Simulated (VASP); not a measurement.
# Cu3Rh2 in VASP: further runs

The runs below take Cu3Rh2 through single point, with PBE.

All numbers are computed with VASP 6.6.1; they aren't measurements. Logs are shortened: lines on timing, memory, paths and dates and some standing lists are left out, and cuts for length are marked.

### 1 The cell of the first run

The cell holds a slab with vacuum, 5 atoms: a = 2.603 Å, b = 2.603 Å, c = 40.474 Å, α = 90.00°, β = 90.00°, γ = 120.00°.

### 2 Single point, PBE

INCAR reads:

```
SYSTEM = Cu3Rh2
PREC = Accurate
ENCUT = 520
EDIFF = 1E-7
ISMEAR = 1
SIGMA = 0.2
LREAL = .False.
LASPH = .True.
NELM = 80
ALGO = Normal
ISIF = 2
LWAVE = .False.
LCHARG = .True.
LDIPOL = .True.
IDIPOL = 3
DIPOL = 0.5 0.5 0.239
GGA = PE
LELF = .True.
LVHAR = .True.
LVACPOTAV = .True.
NBANDS = 40
```

KPOINTS reads:

```
regular mesh
0
Gamma
  12 12 1
  0 0 0
```

POSCAR reads:

```
Cu3Rh2
1.0
    2.6025823916      0.0000000000      0.0000000000
   -1.3012911958      2.2539024666      0.0000000000
    0.0000000000      0.0000000000     40.4738775071
Rh Cu
2 3
Direct
    0.0000000000      0.0000000000      0.1342699344
    0.3333333333      0.6666666667      0.3434935316
    0.3333333333      0.6666666667      0.1877215786
    0.6666666667      0.3333333333      0.2388817330
    0.0000000000      0.0000000000      0.2900418874
```

Potentials or basis: VASP PAW PBE potentials, release 64 (Rh_pv, Cu).

On the command line:

```sh
$ cat potpaw_PBE.64/Rh_pv/POTCAR potpaw_PBE.64/Cu/POTCAR > POTCAR
$ mpirun -np 1 vasp_std > vasp.out
```

OUTCAR:

```text
SYSTEM = Cu3Rh2
   PREC = Accurate
   ENCUT = 520
   EDIFF = 1E-7
   ISMEAR = 1
   LREAL = .False.
   LASPH = .True.
   NELM = 80
   ISIF = 2
   GGA = PE

 ion  position               nearest neighbor table
   1  0.000  0.000  0.134-   3 2.63   3 2.63   3 2.63
   2  0.333  0.667  0.343-   5 2.63   5 2.63   5 2.63
   3  0.333  0.667  0.188-   4 2.56   4 2.56   4 2.56   1 2.63   1 2.63   1 2.63
   4  0.667  0.333  0.239-   3 2.56   5 2.56   3 2.56   5 2.56   5 2.56   3 2.56
   5  0.000  0.000  0.290-   4 2.56   4 2.56   4 2.56   2 2.63   2 2.63   2 2.63

  LATTYP: Found a hexagonal cell.
 ALAT       =     2.6025823916
 C/A-ratio  =    15.5514298559

  Lattice vectors:

 A1 = (   2.6025823916,   0.0000000000,   0.0000000000)
 A2 = (  -1.3012911958,   2.2539024666,   0.0000000000)
 A3 = (   0.0000000000,   0.0000000000,  40.4738775071)

Analysis of symmetry for initial positions (statically):
=====================================================================
 Subroutine PRICEL returns:
 Original cell was already a primitive cell.

 Routine SETGRP: Setting up the symmetry group for a
 hexagonal supercell.

 Subroutine GETGRP returns: Found 12 space group operations
 (whereof  6 operations were pure point group operations)
 out of a pool of 24 trial point group operations.

The static configuration has the point symmetry C_3v.
 The point group associated with its full space group is D_3d.

Analysis of symmetry for dynamics (positions and initial velocities):
=====================================================================
 Subroutine PRICEL returns:
 Original cell was already a primitive cell.

 Routine SETGRP: Setting up the symmetry group for a
 hexagonal supercell.

 Subroutine GETGRP returns: Found 12 space group operations
 (whereof  6 operations were pure point group operations)
 out of a pool of 24 trial point group operations.

The dynamic configuration has the point symmetry C_3v.
 The point group associated with its full space group is D_3d.

 Subroutine INISYM returns: Found 12 space group operations
 (whereof  6 operations are pure point group operations),
 and found     1 'primitive' translations

----------------------------------------------------------------------------------------

                                     Primitive cell

  volume of cell :     237.4184

  direct lattice vectors                    reciprocal lattice vectors
     2.602582392  0.000000000  0.000000000     0.384233753  0.221837461  0.000000000
    -1.301291196  2.253902467  0.000000000     0.000000000  0.443674922  0.000000000
     0.000000000  0.000000000 40.473877507     0.000000000  0.000000000  0.024707294

  length of vectors
     2.602582392  2.602582392 40.473877507     0.443674922  0.443674922  0.024707294

  position of ions in fractional coordinates (direct lattice)
     0.000000000  0.000000000  0.134269934
     0.333333333  0.666666667  0.343493532
     0.333333333  0.666666667  0.187721579
     0.666666667  0.333333333  0.238881733
     0.000000000  0.000000000  0.290041887

  ion indices of the primitive-cell ions
   primitive index   ion index
                 1           1
                 2           2
                 3           3
                 4           4
                 5           5

----------------------------------------------------------------------------------------

 KPOINTS: regular mesh

Automatic generation of k-mesh.
 Grid dimensions read from file:
 generate k-points for:   12   12    1

 Generating k-lattice:

  Cartesian coordinates                     Fractional coordinates (reciprocal lattice)
     0.032019479  0.018486455  0.000000000     0.083333333 -0.000000000  0.000000000
     0.000000000  0.036972910  0.000000000     0.000000000  0.083333333  0.000000000
     0.000000000  0.000000000  0.024707294     0.000000000  0.000000000  1.000000000

  Length of vectors
     0.036972910  0.036972910  0.024707294

  Shift w.r.t. Gamma in fractional coordinates (k-lattice)
     0.000000000  0.000000000  0.000000000

 Subroutine IBZKPT returns following result:
 ===========================================

 Found     19 irreducible k-points:

 Following reciprocal coordinates:
            Coordinates               Weight
  0.000000  0.000000  0.000000      1.000000
  0.083333 -0.000000  0.000000      6.000000
  0.166667 -0.000000  0.000000      6.000000
  0.250000 -0.000000  0.000000      6.000000
  0.333333 -0.000000  0.000000      6.000000
  0.416667  0.000000  0.000000      6.000000
[... 11 lines left out ...]
  0.333333  0.250000  0.000000     12.000000
  0.333333  0.333333  0.000000      2.000000
   k-points           NKPTS =     19   k-points in BZ     NKDIM =     19   number of bands    NBANDS=     40
   number of dos      NEDOS =    301   number of ions     NIONS =      5
   total plane-waves  NPLWV = 128000
   dimension x,y,z NGX =    20 NGY =   20 NGZ =  320
   dimension x,y,z NGXF=    40 NGYF=   40 NGZF=  640
   ions per type =               2   3
   NGX,Y,Z   is equivalent  to a cutoff of  12.78, 12.78, 13.14 a.u.
   NGXF,Y,Z  is equivalent  to a cutoff of  25.55, 25.55, 26.29 a.u.
 SYSTEM =  Cu3Rh2
   PREC   = accura    normal or accurate (medium, high low for compatibility)
   ISTART =      0    job   : 0-new  1-cont  2-samecut
   ICHARG =      2    charge: 1-file 2-atom 10-const
   ISPIN  =      1    spin polarized calculation?
   LNONCOLLINEAR =      F non collinear calculations
   LSORBIT =      F    spin-orbit coupling
   LASPH  =      T    aspherical Exc in radial PAW
   ENCUT  =  520.0 eV  38.22 Ry    6.18 a.u.   4.84  4.84 75.25*2*pi/ulx,y,z
   NELM   =     80;   NELMIN=  2; NELMDL= -5     # of ELM steps
   EDIFF  = 0.1E-06   stopping-criterion for ELM
   LREAL  =      F    real-space projection
   EDIFFG = 0.1E-05   stopping-criterion for IOM
   NSW    =      0    number of steps for IOM
   IBRION =     -1    ionic relax: 0-MD 1-quasi-New 2-CG
   NFREE  =      0    steps in history (QN), initial steepest desc. (CG)
   ISIF   =      2    stress and relaxation
   ISYM   =      2    0-nonsym 1-usesym 2-fastsym
   POTIM  = 0.5000    time-step for ionic-motion
   TEBEG  =    0.0;   TEEND  =   0.0 temperature during run
   PSTRESS=    0.0 pullay stress
   NELECT =      63.0000    total number of electrons
   NUPDOWN=      -1.0000    fix difference up-down
   EMIN   =  10.00;   EMAX   =-10.00  energy-range for DOS
   EFERMI =   0.00;   METHOD = LEGACY
   ISMEAR =     1;   SIGMA  =   0.20  broadening in eV -4-tet -1-fermi 0-gaus
   EFERMI_NEDOS =   21; number of points for ismear=-14 and -15
   IALGO  =     38    algorithm
   IMIX   =      4    mixing-type and parameters
     AMIX     =   0.40;   BMIX     =  1.00
     AMIX_MAG =   1.60;   BMIX_MAG =  1.00
  volume/ion in A,a.u.               =      47.48       320.44
  Fermi-wavevector in a.u.,A,eV,Ry     =   1.052003  1.987997 15.057701  1.106710
  Thomas-Fermi vector in A             =   2.187068
   LORBIT       =      0    0 simple, 1 ext, 2 COOP (PROOUT), +10 PAW based schemes
   GGA     = PE    functional components
   LHFCALC =     F    Hartree Fock is set to
   AEXX    =    0.0000 exact exchange contribution
   IVDW    =     0    specifies the selected vdW correction
   LEPSILON=     F    determine dielectric tensor
   LRPA    =     F    only Hartree local field effects (RPA)
 non-spin polarized calculation
 Methfessel and Paxton  Order N= 1 SIGMA  =   0.20
  energy-cutoff  :      520.00
  volume of cell :      237.42
 maximum number of plane-waves:      6483
 NGX is ok and might be reduce to    20
   NGX =  9   NGY =  9   NGZ =151

 dipolmoment           0.000000      0.000000     -0.000001 electrons x Angstroem

 number of electron      62.9999995 magnetization

 dipolmoment           0.000000      0.000000      0.000000 electrons x Angstroem

 Free energy of the ion-electron system (eV)
  ---------------------------------------------------
  ext. energy  EPLUGINS =         0.00000000
  ---------------------------------------------------
  free energy    TOTEN  =       -24.14026870 eV

  energy without entropy =      -24.14998126  energy(sigma->0) =      -24.14350622

 E-fermi :  -1.5470     XC(G=0):  -3.9964

 val. band max:       -1.6027196938   @ k =   0.1667   0.0833   0.0000
 cond. band min:      -1.5329010120   @ k =   0.0000   0.0000   0.0000
 fundamental gap:      0.0698186818
 Fermi energy:        -1.5469848350

 k-point     1 :       0.0000    0.0000    0.0000
  band No.  band energies     occupation
      1     -47.4254      2.00000
      2     -47.4254      2.00000
      3     -47.4069      2.00000
      4     -47.4069      2.00000
      5     -47.4069      2.00000
      6     -47.4069      2.00000
[... 32 lines left out ...]
     39       3.7529      0.00000
     40       3.9544      0.00000

 k-point     2 :       0.0833   -0.0000    0.0000
  band No.  band energies     occupation
      1     -47.4603      2.00000
      2     -47.4603      2.00000
      3     -47.4195      2.00000
      4     -47.4194      2.00000
      5     -47.4180      2.00000
      6     -47.4179      2.00000
[... 32 lines left out ...]
     39       3.9640      0.00000
     40       4.1556      0.00000

 k-point     3 :       0.1667   -0.0000    0.0000
  band No.  band energies     occupation
      1     -47.6048      2.00000
      2     -47.6048      2.00000
      3     -47.4535      2.00000
      4     -47.4535      2.00000
      5     -47.3975      2.00000
      6     -47.3975      2.00000
[... 638 lines left out ...]
  band No.  band energies     occupation
      1     -48.0411      2.00000
      2     -48.0411      2.00000
      3     -47.8220      2.00000
      4     -47.8220      2.00000
      5     -47.3030      2.00000
      6     -47.3030      2.00000
[... 32 lines left out ...]
     39       6.1433      0.00000
     40       7.3558      0.00000

 k-point    19 :       0.3333    0.3333    0.0000
  band No.  band energies     occupation
      1     -47.9488      2.00000
      2     -47.9487      2.00000
      3     -47.9472      2.00000
      4     -47.9472      2.00000
      5     -47.2992      2.00000
      6     -47.2992      2.00000
[... 32 lines left out ...]
     39       6.0798      0.00000
     40       7.0278      0.00000

------------------------ aborting loop because EDIFF is reached ----------------------------------------

 vacuum level on the upper side and lower side of the slab       (xc-potential included)        -0.127        -0.122

  FORCE on cell =-STRESS in cart. coord.  units (eV):
  Direction    XX          YY          ZZ          XY          YZ          ZX
  --------------------------------------------------------------------------------------
  -------------------------------------------------------------------------------------
  Total        0.0983720      0.0983720      0.1555955      0.0000000      0.0000000      0.0000000
  in kB        0.6638468      0.6638468      1.0500091      0.0000000      0.0000000      0.0000000
  external PRESSURE =       0.7925676 kB  Pullay stress =       0.0000000 kB

 VOLUME and BASIS-vectors are now :
 -----------------------------------------------------------------------------
  energy-cutoff  :      520.00
  volume of cell :      237.42
      direct lattice vectors                 reciprocal lattice vectors
     2.602582392  0.000000000  0.000000000     0.384233753  0.221837461  0.000000000
    -1.301291196  2.253902467  0.000000000     0.000000000  0.443674922  0.000000000
     0.000000000  0.000000000 40.473877507     0.000000000  0.000000000  0.024707294

 POSITION                                       TOTAL-FORCE (eV/Angst)
 -----------------------------------------------------------------------------------
      0.00000      0.00000      5.43442         0.000000     -0.000000     -0.017755
     -0.00000      1.50260     13.90252         0.000000      0.000000      0.017755
     -0.00000      1.50260      7.59782        -0.000000      0.000000     -0.008903
      1.30129      0.75130      9.66847         0.000000     -0.000000     -0.000000
      0.00000      0.00000     11.73912         0.000000     -0.000000      0.008903
 -----------------------------------------------------------------------------------
    total drift:                               -0.000001     -0.000001     -0.000071

  FREE ENERGIE OF THE ION-ELECTRON SYSTEM (eV)
  ---------------------------------------------------
  free  energy   TOTEN  =       -24.1402686986 eV

  energy  without entropy=      -24.1499812630  energy(sigma->0) =      -24.14350622

 vacuum level on the upper side and lower side of the slab         3.906         3.906
```

It took 7.9 min on 1 thread of Intel Xeon Platinum 8488C (Sapphire Rapids), shared host; peak memory 0.43 GiB.

What came out:

```
Free energy                     : -24.1403 eV
Largest force                   : 0.018 eV/Å
Band gap on the k mesh          : zero (an odd number of electrons rules out a gap without spin polarisation)
Work function of the upper face : 5.45 eV
Work function of the lower face : 5.45 eV
```

Forces in eV/Å, atoms in the order of the input:
```
Rh   0.000  0.000 -0.018
Rh   0.000  0.000  0.018
Cu   0.000  0.000 -0.009
Cu   0.000  0.000  0.000
Cu   0.000  0.000  0.009
```

### 3 Single point, PBE

INCAR reads:

```
  PREC = Accurate
  ENCUT = 520
  EDIFF = 1E-6
  ISMEAR = 1
  SIGMA = 0.2
  LREAL = F
  LASPH = T
  NELM = 60
  ALGO = Normal
  ISIF = 2
  LWAVE = F
  LCHARG = F
  LDIPOL = T
  IDIPOL = 3
  DIPOL = 0.5 0.5 0.239
  GGA = PE
  NBANDS = 40
```

KPOINTS reads:

```
regular mesh
0
Gamma
  12 12 1
```

POSCAR reads:

```
Cu3Rh2
1.0
    2.6029267676      0.0000000000      0.0000000000
   -1.3014633838      2.2542007049      0.0000000000
    0.0000000000      0.0000000000     40.4738775071
Rh Cu
2 3
Direct
    0.0000000000      0.0000000000      0.1342686282
    0.3333333333      0.6666666667      0.3434948378
    0.3333333333      0.6666666667      0.1877152168
    0.6666666667      0.3333333333      0.2388817330
    0.0000000000      0.0000000000      0.2900482492
```

Potentials or basis: VASP PAW PBE potentials, release 64 (Rh_pv, Cu).

On the command line:

```sh
$ cat potpaw_PBE.64/Rh_pv/POTCAR potpaw_PBE.64/Cu/POTCAR > POTCAR
$ mpirun -np 1 vasp_std > vasp.out
```

It took 6.8 min on 1 thread of Intel Xeon Platinum 8488C (Sapphire Rapids), shared host; peak memory 0.43 GiB.

The run converged. Its results:

```
Free energy            : -24.1403 eV
Largest force          : 0.018 eV/Å
Band gap on the k mesh : zero (an odd number of electrons rules out a gap without spin polarisation)
```

Forces in eV/Å, atoms in the order of the input:
```
Rh   0.000  0.000 -0.018
Rh   0.000  0.000  0.018
Cu   0.000  0.000 -0.007
Cu   0.000  0.000  0.000
Cu   0.000  0.000  0.007
```

Levels at points of the mesh, in eV from the Fermi level:
```
           k point  band 27  band 28  band 29  band 30  band 31  band 32  band 33  band 34  band 35  band 36
(0.00, 0.00, 0.00)    -1.95    -1.76    -1.76    -1.57    -1.57     0.01     0.35     0.35     0.35     0.35
(0.50, 0.00, 0.00)    -0.59    -0.29    -0.26     0.54     1.56     1.58     1.58     1.78     3.07     3.27
```
